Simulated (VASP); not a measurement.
# NiPt3 (P-6m2) in VASP: single point with PBE

Aim: the single point of NiPt3 with PBE.

All numbers are computed with VASP 6.6.1; they aren't measurements. Logs are shortened: lines on timing, memory, paths and dates and some standing lists are left out, and cuts for length are marked.

**1. The cell of the first run**

Symmetry: P-6m2, No. 187, hexagonal system. Conventional cell: a = 2.746 Å, b = 2.746 Å, c = 9.033 Å, α = 90.00°, β = 90.00°, γ = 120.00°. Within 3.5 Å of Ni (site symmetry -6m2) lie 6 Pt at 2.63 Å and 6 Ni at 2.75 Å. Within 3.6 Å of Pt (site symmetry -6m2) lie 12 Pt at 2.75 to 2.89 Å. Within 3.5 Å of Pt (site symmetry 3m) lie 3 Ni at 2.63 Å and 9 Pt at 2.75 to 2.89 Å.

**2. Single point, PBE, collinear spin, ferromagnetic start**

The input, INCAR:

```
  PREC = Accurate
  ENCUT = 520
  EDIFF = 1E-6
  ISMEAR = 0
  SIGMA = 0.1
  LREAL = F
  LASPH = T
  NELM = 150
  ALGO = Normal
  ISIF = 2
  LWAVE = F
  LCHARG = F
  ISPIN = 2
  MAGMOM = 1.01 0.19 0.29 0.29
  LORBIT = 11
  LMAXMIX = 4
  GGA = PE
  NBANDS = 32
```

The input, KPOINTS:

```
regular mesh
0
Gamma
  18 18 6
```

The input, POSCAR:

```
NiPt3
1.0
    2.7455409447      0.0000000000      0.0000000000
   -1.3727704724      2.3777082053      0.0000000000
    0.0000000000      0.0000000000      9.0330355138
Ni Pt
1 3
Direct
    0.3333333333      0.6666666667      0.5000000000
    0.3333333333      0.6666666667      0.0000000000
    0.6666666667      0.3333333333      0.2680806488
    0.6666666667      0.3333333333      0.7319193512
```

Potentials or basis: VASP PAW PBE potentials, release 64 (Ni, Pt).

Run with:

```bash
$ cat potpaw_PBE.64/Ni/POTCAR potpaw_PBE.64/Pt/POTCAR > POTCAR
$ mpirun -np 1 vasp_std > vasp.out
```

OUTCAR:

```text
PREC = Accurate
   ENCUT = 520
   EDIFF = 1E-6
   ISMEAR = 0
   LREAL = F
   LASPH = T
   NELM = 150
   ISIF = 2
   ISPIN = 2
   LORBIT = 11
   GGA = PE

 ion  position               nearest neighbor table
   1  0.333  0.667  0.500-   3 2.63   4 2.63   3 2.63   4 2.63   3 2.63   4 2.63
   2  0.333  0.667  0.000-   3 2.89   4 2.89   3 2.89   4 2.89   3 2.89   4 2.89
   3  0.667  0.333  0.268-   1 2.63   1 2.63   1 2.63   2 2.89   2 2.89   2 2.89
   4  0.667  0.333  0.732-   1 2.63   1 2.63   1 2.63   2 2.89   2 2.89   2 2.89

  LATTYP: Found a hexagonal cell.
 ALAT       =     2.7455409447
 C/A-ratio  =     3.2900749600

  Lattice vectors:

 A1 = (   2.7455409447,   0.0000000000,   0.0000000000)
 A2 = (  -1.3727704724,   2.3777082053,   0.0000000000)
 A3 = (   0.0000000000,   0.0000000000,   9.0330355138)

Analysis of symmetry for initial positions (statically):
=====================================================================
 Subroutine PRICEL returns:
 Original cell was already a primitive cell.

 Routine SETGRP: Setting up the symmetry group for a
 hexagonal supercell.

 Subroutine GETGRP returns: Found 12 space group operations
 (whereof 12 operations were pure point group operations)
 out of a pool of 24 trial point group operations.

The static configuration has the point symmetry D_3h.

Analysis of symmetry for dynamics (positions and initial velocities):
=====================================================================
 Subroutine PRICEL returns:
 Original cell was already a primitive cell.

 Routine SETGRP: Setting up the symmetry group for a
 hexagonal supercell.

 Subroutine GETGRP returns: Found 12 space group operations
 (whereof 12 operations were pure point group operations)
 out of a pool of 24 trial point group operations.

The dynamic configuration has the point symmetry D_3h.

Analysis of structural, dynamic, and magnetic symmetry:
=====================================================================
 Subroutine PRICEL returns:
 Original cell was already a primitive cell.

 Routine SETGRP: Setting up the symmetry group for a
 hexagonal supercell.

 Subroutine GETGRP returns: Found 12 space group operations
 (whereof 12 operations were pure point group operations)
 out of a pool of 24 trial point group operations.

The overall configuration has the point symmetry D_3h.

 Subroutine INISYM returns: Found 12 space group operations
 (whereof 12 operations are pure point group operations),
 and found     1 'primitive' translations

----------------------------------------------------------------------------------------

                                     Primitive cell

  volume of cell :      58.9685

  direct lattice vectors                    reciprocal lattice vectors
     2.745540945  0.000000000  0.000000000     0.364226948  0.210286527  0.000000000
    -1.372770472  2.377708205  0.000000000     0.000000000  0.420573053  0.000000000
     0.000000000  0.000000000  9.033035514     0.000000000  0.000000000  0.110704757

  length of vectors
     2.745540945  2.745540945  9.033035514     0.420573053  0.420573053  0.110704757

  position of ions in fractional coordinates (direct lattice)
     0.333333333  0.666666667  0.500000000
     0.333333333  0.666666667  0.000000000
     0.666666667  0.333333333  0.268080649
     0.666666667  0.333333333  0.731919351

  ion indices of the primitive-cell ions
   primitive index   ion index
                 1           1
                 2           2
                 3           3
                 4           4

----------------------------------------------------------------------------------------

 KPOINTS: regular mesh

Automatic generation of k-mesh.
 Grid dimensions read from file:
 generate k-points for:   18   18    6

 Generating k-lattice:

  Cartesian coordinates                     Fractional coordinates (reciprocal lattice)
     0.020234830  0.011682585  0.000000000     0.055555556 -0.000000000  0.000000000
     0.000000000  0.023365170  0.000000000     0.000000000  0.055555556  0.000000000
     0.000000000  0.000000000  0.018450793     0.000000000  0.000000000  0.166666667

  Length of vectors
     0.023365170  0.023365170  0.018450793

  Shift w.r.t. Gamma in fractional coordinates (k-lattice)
     0.000000000  0.000000000  0.000000000

 Subroutine IBZKPT returns following result:
 ===========================================

 Found    148 irreducible k-points:

 Following reciprocal coordinates:
            Coordinates               Weight
  0.000000  0.000000  0.000000      1.000000
  0.055556 -0.000000  0.000000      6.000000
  0.111111 -0.000000  0.000000      6.000000
  0.166667 -0.000000  0.000000      6.000000
  0.222222 -0.000000  0.000000      6.000000
  0.277778  0.000000  0.000000      6.000000
[... 16 lines left out ...]
  0.333333  0.111111  0.000000     12.000000
  0.388889  0.111111  0.000000     12.000000
 [... further k-points ...]
   k-points           NKPTS =    148   k-points in BZ     NKDIM =    148   number of bands    NBANDS=     32
   number of dos      NEDOS =    301   number of ions     NIONS =      4
   total plane-waves  NPLWV =  28000
   dimension x,y,z NGX =    20 NGY =   20 NGZ =   70
   dimension x,y,z NGXF=    40 NGYF=   40 NGZF=  140
   ions per type =               1   3
   NGX,Y,Z   is equivalent  to a cutoff of  12.11, 12.11, 12.88 a.u.
   NGXF,Y,Z  is equivalent  to a cutoff of  24.22, 24.22, 25.77 a.u.
 SYSTEM =  unknown system
   PREC   = accura    normal or accurate (medium, high low for compatibility)
   ISTART =      0    job   : 0-new  1-cont  2-samecut
   ICHARG =      2    charge: 1-file 2-atom 10-const
   ISPIN  =      2    spin polarized calculation?
   LNONCOLLINEAR =      F non collinear calculations
   LSORBIT =      F    spin-orbit coupling
   LASPH  =      T    aspherical Exc in radial PAW
   ENCUT  =  520.0 eV  38.22 Ry    6.18 a.u.   5.10  5.10 16.80*2*pi/ulx,y,z
   NELM   =    150;   NELMIN=  2; NELMDL= -5     # of ELM steps
   EDIFF  = 0.1E-05   stopping-criterion for ELM
   LREAL  =      F    real-space projection
[... 7 lines left out ...]
   TEBEG  =    0.0;   TEEND  =   0.0 temperature during run
   PSTRESS=    0.0 pullay stress
   NELECT =      40.0000    total number of electrons
   NUPDOWN=      -1.0000    fix difference up-down
   EMIN   =  10.00;   EMAX   =-10.00  energy-range for DOS
   EFERMI =   0.00;   METHOD = LEGACY
   ISMEAR =     0;   SIGMA  =   0.10  broadening in eV -4-tet -1-fermi 0-gaus
   EFERMI_NEDOS =   21; number of points for ismear=-14 and -15
   IALGO  =     38    algorithm
   IMIX   =      4    mixing-type and parameters
     AMIX     =   0.40;   BMIX     =  1.00
     AMIX_MAG =   1.60;   BMIX_MAG =  1.00
  volume/ion in A,a.u.               =      14.74        99.48
  Fermi-wavevector in a.u.,A,eV,Ry     =   1.438428  2.718235 28.151472  2.069075
  Thomas-Fermi vector in A             =   2.557396
   LORBIT       =     11    0 simple, 1 ext, 2 COOP (PROOUT), +10 PAW based schemes
   GGA     = PE    functional components
   LHFCALC =     F    Hartree Fock is set to
   AEXX    =    0.0000 exact exchange contribution
   IVDW    =     0    specifies the selected vdW correction
   LEPSILON=     F    determine dielectric tensor
   LRPA    =     F    only Hartree local field effects (RPA)
 spin polarized calculation
 Gauss-broadening in eV      SIGMA  =   0.10
  energy-cutoff  :      520.00
  volume of cell :       58.97
 maximum number of plane-waves:      1614
   NGX = 11   NGY = 11   NGZ = 33

 number of electron      40.0000003 magnetization       1.5474307

 Free energy of the ion-electron system (eV)
  ---------------------------------------------------
  ext. energy  EPLUGINS =         0.00000000
  ---------------------------------------------------
  free energy    TOTEN  =       -23.72236745 eV

  energy without entropy =      -23.67940277  energy(sigma->0) =      -23.70088511

 E-fermi :  10.0888     XC(G=0): -13.1345

 val. band max:       10.0886337910   @ k =   0.4444  -0.0000   0.3333
 cond. band min:      10.0891761265   @ k =   0.0556  -0.0000   0.1667
 fundamental gap:      0.0005423355
 Fermi energy:        10.0888183258

 spin component 1

 k-point     1 :       0.0000    0.0000    0.0000
  band No.  band energies     occupation
      1       0.4500      1.00000
      2       1.9149      1.00000
      3       2.4839      1.00000
      4       4.0837      1.00000
      5       6.0210      1.00000
      6       6.1154      1.00000
[... 24 lines left out ...]
     31      29.1278      0.00000
     32      29.7220      0.00000
[... 774 lines left out ...]
      2       3.8793      1.00000
      3       3.8920      1.00000
      4       4.6199      1.00000
      5       4.6426      1.00000
      6       5.3874      1.00000
[... 24 lines left out ...]
     31      23.6839      0.00000
     32      23.8015      0.00000

 [... further k-points ...]

 spin component 2

 k-point     1 :       0.0000    0.0000    0.0000
  band No.  band energies     occupation
      1       0.4749      1.00000
      2       1.9560      1.00000
      3       2.5268      1.00000
      4       4.1922      1.00000
      5       6.1301      1.00000
      6       6.2747      1.00000
[... 24 lines left out ...]
     31      29.1560      0.00000
     32      29.8522      0.00000
[... 774 lines left out ...]
      2       3.9896      1.00000
      3       4.0043      1.00000
      4       4.7571      1.00000
      5       4.7845      1.00000
      6       5.6125      1.00000
[... 24 lines left out ...]
     31      23.7560      0.00000
     32      23.8723      0.00000

 [... further k-points ...]

------------------------ aborting loop because EDIFF is reached ----------------------------------------

  FORCE on cell =-STRESS in cart. coord.  units (eV):
  Direction    XX          YY          ZZ          XY          YZ          ZX
  --------------------------------------------------------------------------------------
  -------------------------------------------------------------------------------------
  Total       -0.1238085     -0.1238085     -0.1074575      0.0000000      0.0000000     -0.0000000
  in kB       -3.3638820     -3.3638820     -2.9196246      0.0000000      0.0000000     -0.0000000
  external PRESSURE =      -3.2157962 kB  Pullay stress =       0.0000000 kB

 VOLUME and BASIS-vectors are now :
 -----------------------------------------------------------------------------
  energy-cutoff  :      520.00
  volume of cell :       58.97
      direct lattice vectors                 reciprocal lattice vectors
     2.745540945  0.000000000  0.000000000     0.364226948  0.210286527  0.000000000
    -1.372770472  2.377708205  0.000000000     0.000000000  0.420573053  0.000000000
     0.000000000  0.000000000  9.033035514     0.000000000  0.000000000  0.110704757

 POSITION                                       TOTAL-FORCE (eV/Angst)
 -----------------------------------------------------------------------------------
     -0.00000      1.58514      4.51652        -0.000000      0.000000      0.000000
     -0.00000      1.58514      0.00000        -0.000000     -0.000000      0.000000
      1.37277      0.79257      2.42158         0.000000     -0.000000     -0.011318
      1.37277      0.79257      6.61145         0.000000      0.000000      0.011318
 -----------------------------------------------------------------------------------
    total drift:                               -0.000002      0.000001     -0.000000

  FREE ENERGIE OF THE ION-ELECTRON SYSTEM (eV)
  ---------------------------------------------------
  free  energy   TOTEN  =       -23.7223674547 eV

  energy  without entropy=      -23.6794027732  energy(sigma->0) =      -23.70088511

 total charge

# of ion       s       p       d       tot
------------------------------------------
    1        0.417   0.413   8.282   9.112
    2        0.623   0.556   8.039   9.218
    3        0.656   0.594   8.024   9.273
    4        0.656   0.594   8.024   9.273
--------------------------------------------------
tot          2.352   2.156  32.368  36.876

 magnetization (x)

# of ion       s       p       d       tot
------------------------------------------
    1        0.000  -0.007   0.888   0.881
    2       -0.002  -0.007   0.176   0.167
    3       -0.001  -0.009   0.265   0.255
    4       -0.001  -0.009   0.265   0.255
--------------------------------------------------
tot         -0.003  -0.033   1.594   1.559
```

Wall time 5.3 min (1 thread of Intel Xeon 6975P-C (Granite Rapids), shared host); peak memory 0.49 GiB.

What came out:

| Item | Value |
| --- | --- |
| Free energy | -23.7224 eV |
| Pressure | -0.3 GPa |
| Largest force | 0.011 eV/Å |
| Net moment | 1.55 μB per cell |
| Site moments | Ni +0.88; Pt +0.17, +0.26 (each value once) μB |
| Valence electrons inside the program's atomic spheres | Ni 9.11; Pt 9.22, 9.27 (each value once) |

Forces on the atoms (eV/Å):
```
Ni   0.000  0.000  0.000
Pt   0.000  0.000  0.000
Pt   0.000  0.000 -0.011
Pt   0.000  0.000  0.011
```

Caveat: spin-orbit coupling is left out, which moves the levels of the heavy elements.
